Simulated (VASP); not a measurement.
## MnSb (relaxed from the rock salt structure, space group Fm-3m): computed properties

These are r2SCAN meta-GGA, VASP's PBE PAW potentials (set 64) (plane waves; VASP) values and carry that method's errors.

```yaml
space_group: Fm-3m (225)
cell: a = b = c = 5.628 Å, α = β = γ = 90.00°
volume_per_atom: 22.28 Å³/atom
band gap (over mesh and band path): none (metal, semimetal or under 0.01 eV)
cell_moment: 4.03 μB per formula unit (two-atom primitive cell)
density: 6.58 g/cm³
```

```
MnSb
1.0
    0.00000     2.81401     2.81401
    2.81401     0.00000     2.81401
    2.81401     2.81401     0.00000
Mn Sb
1 1
Cartesian
  2.81401   2.81401   0.00000
  2.81401   2.81401   2.81401
```
Starting moments (μB, in the order of the record's atoms Mn Sb): 4.1 -0.2. With one Mn per cell, all Mn moments are parallel; antiferromagnetic orders, which need a larger cell, weren't tried and may lie lower.

Unless said otherwise, spin-orbit coupling is left out, though it shifts the bands of the heavy elements here.

The structure was generated: MnSb was put into the rock salt type (Fm-3m), which need not be its known phase. It was relaxed first, which changed the volume by -18 %. Symmetry was kept, so distortions that lower it aren't found.
